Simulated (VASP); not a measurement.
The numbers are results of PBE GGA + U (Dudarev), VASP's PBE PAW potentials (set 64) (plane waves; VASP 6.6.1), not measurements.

VASP input:

**INCAR**
```
ALGO = Normal
EDIFF = 1E-6
ENCUT = 400
GGA = PE
ISIF = 2
ISMEAR = 1
ISPIN = 2
LASPH = .TRUE.
LCHARG = .FALSE.
LDAU = .TRUE.
LDAUJ = 0 0
LDAUL = 2 -1
LDAUPRINT = 1
LDAUTYPE = 2
LDAUU = 8.0 0
LMAXMIX = 4
LORBIT = 10
LREAL = .FALSE.
LWAVE = .FALSE.
MAGMOM = 2*3.6 2*0.0
NELM = 100
PREC = Accurate
SIGMA = 0.1
SYSTEM = MnAs
```

**POSCAR**
```
MnAs
1
    1.9072440000    -3.1406900000     0.0000000000
    1.9072440000     3.1406900000     0.0000000000
    0.0000000000     0.0000000000     5.7573900000
Mn As
2 2
Direct
  0.0000000000   0.0000000000   0.5000000000
  0.0000000000   0.0000000000   0.0000000000
  0.3333330000   0.6666670000   0.2500000000
  0.6932610000   0.3599270000   0.7500000000
```

### KPOINTS
```
K-points
0
G
 9 9 5
```

POTCAR, in this order: Mn_pv As (PBE.64 set). Program: vasp_std.

The resulting files:

### OSZICAR
```
       N       E                     dE             d eps       ncg     rms          rms(c)
DAV:   1     0.305994212100E+03    0.30599E+03   -0.17490E+04 14456   0.122E+03
DAV:   2     0.616696038996E+00   -0.30538E+03   -0.29353E+03 13078   0.366E+02
DAV:   3    -0.164507987887E+02   -0.17067E+02   -0.16692E+02 14750   0.933E+01
DAV:   4    -0.168122293781E+02   -0.36143E+00   -0.35967E+00 14164   0.128E+01
DAV:   5    -0.168168832566E+02   -0.46539E-02   -0.46523E-02 14484   0.170E+00    0.158E+01
DAV:   6    -0.203747547641E+02   -0.35579E+01   -0.30427E+01 13180   0.584E+01    0.213E+01
DAV:   7    -0.211507867830E+02   -0.77603E+00   -0.39153E+00 13300   0.179E+01    0.934E+00
DAV:   8    -0.211059136745E+02    0.44873E-01   -0.48476E-01 15396   0.740E+00    0.500E+00
DAV:   9    -0.211042218305E+02    0.16918E-02   -0.13268E-01 14130   0.348E+00    0.949E-01
DAV:  10    -0.211049114310E+02   -0.68960E-03   -0.40477E-02 14162   0.187E+00    0.419E-01
DAV:  11    -0.211061256871E+02   -0.12143E-02   -0.27542E-03 14702   0.390E-01    0.108E-01
DAV:  12    -0.211061478742E+02   -0.22187E-04   -0.30113E-04 13574   0.194E-01    0.471E-02
DAV:  13    -0.211061576245E+02   -0.97503E-05   -0.89785E-05 14572   0.497E-02    0.348E-02
DAV:  14    -0.211061623518E+02   -0.47273E-05   -0.89952E-06 14854   0.284E-02    0.147E-02
DAV:  15    -0.211061611362E+02    0.12156E-05   -0.35789E-06 12244   0.180E-02    0.596E-03
DAV:  16    -0.211061612660E+02   -0.12981E-06   -0.95529E-07  7022   0.801E-03
   1 F= -.21106161E+02 E0= -.21106126E+02  d E =-.105633E-03  mag=     8.1209
```

OUTCAR:
```
------------------------ aborting loop because EDIFF is reached ----------------------------------------
  FORCE on cell =-STRESS in cart. coord.  units (eV):
  Direction    XX          YY          ZZ          XY          YZ          ZX
  --------------------------------------------------------------------------------------
  Total        6.2903489      8.5782110      8.6617056      0.7079203      0.0000000      0.0000000
  in kB      146.1161910    199.2600951    201.1995611     16.4440182      0.0000000      0.0000000
  external PRESSURE =     182.1919491 kB  Pullay stress =       0.0000000 kB
  volume of cell :       68.97
      direct lattice vectors                 reciprocal lattice vectors
     1.907244000 -3.140690000  0.000000000     0.262158381 -0.159200685  0.000000000
     1.907244000  3.140690000  0.000000000     0.262158381  0.159200685  0.000000000
     0.000000000  0.000000000  5.757390000     0.000000000  0.000000000  0.173689814
 POSITION                                       TOTAL-FORCE (eV/Angst)
 -----------------------------------------------------------------------------------
      0.00000      0.00000      2.87870         0.378735      0.043596     -0.050685
      0.00000      0.00000      0.00000         0.378735      0.043596      0.050685
      1.90724      1.04690      1.43935        -0.018633     -0.392961      0.000000
      2.00869     -1.04690      4.31804        -0.738836      0.305769      0.000000
 -----------------------------------------------------------------------------------
    total drift:                                0.000019      0.000005     -0.000000
  FREE ENERGIE OF THE ION-ELECTRON SYSTEM (eV)
  ---------------------------------------------------
  free  energy   TOTEN  =       -21.1061612660 eV

  energy  without entropy=      -21.1060556327  energy(sigma->0) =      -21.10612605

 total charge

# of ion       s       p       d       tot
------------------------------------------
    1        0.297   6.270   4.926  11.493
    2        0.297   6.270   4.926  11.493
    3        1.244   1.605   0.033   2.883
    4        1.245   1.607   0.033   2.885
--------------------------------------------------
tot          3.083  15.752   9.918  28.754

 magnetization (x)

# of ion       s       p       d       tot
------------------------------------------
    1        0.046   0.032   4.367   4.445
    2        0.046   0.032   4.367   4.445
    3        0.009  -0.334   0.008  -0.317
    4        0.009  -0.334   0.008  -0.317
--------------------------------------------------
tot          0.110  -0.604   8.749   8.255
```
(Selected blocks of OUTCAR.)

File OUTCAR:
```
 val. band max:        6.8227907631   @ k =   0.0000   0.1111  -0.2000

 cond. band min:       6.8294182692   @ k =  -0.4444   0.4444   0.4000


 Fermi energy:         6.8289011994

 spin component 1

 k-point     1 :       0.0000    0.0000    0.0000
  band No.  band energies     occupation
      1     -44.0296      1.00000
      2     -43.9862      1.00000
      3     -43.9793      1.00000
      4     -43.9761      1.00000
      5     -43.9709      1.00000
      6     -43.9416      1.00000
      7      -6.1147      1.00000
      8      -3.5769      1.00000
      9      -0.6234      1.00000
     10      -0.6190      1.00000
     11      -0.4551      1.00000
     12      -0.3645      1.00000
     13      -0.0165      1.00000
     14       0.0671      1.00000
     15       0.1872      1.00000
     16       0.2801      1.00000
     17       0.7170      1.00000
     18       0.7578      1.00000
     19       2.7359      1.00000
     20       7.3442     -0.00000
     21       7.8035     -0.00000
     22       8.4319     -0.00000
     23       8.5013     -0.00000
     24       8.7753     -0.00000
     25      10.4772      0.00000
     26      11.4720      0.00000

 k-point     2 :       0.1111    0.0000    0.0000
  band No.  band energies     occupation
      1     -44.0298      1.00000
      2     -43.9868      1.00000
      3     -43.9800      1.00000
      4     -43.9762      1.00000
      5     -43.9709      1.00000
      6     -43.9413      1.00000
      7      -5.9701      1.00000
      8      -3.6151      1.00000
      9      -0.6178      1.00000
     10      -0.5015      1.00000
     11      -0.4164      1.00000
     12      -0.2603      1.00000
     13      -0.0278      1.00000
     14       0.0751      1.00000
     15       0.1772      1.00000
     16       0.3012      1.00000
     17       0.6943      1.00000
     18       0.7535      1.00000
     19       2.7655      1.00000
     20       6.2935      1.00000
...
```

The moments were started parallel, and other spin orders were not tried in this run.

The compound is MnAs in the NiAs type structure. The cell was not relaxed at this level, atoms are displaced from their ideal sites. The run is one of a series of settings (LDAU = .TRUE., LDAUJ = 0 0, LDAUL = 2 -1, LDAUTYPE = 2, LDAUU = 8.0 0 against the base run), some of them coarse on purpose.
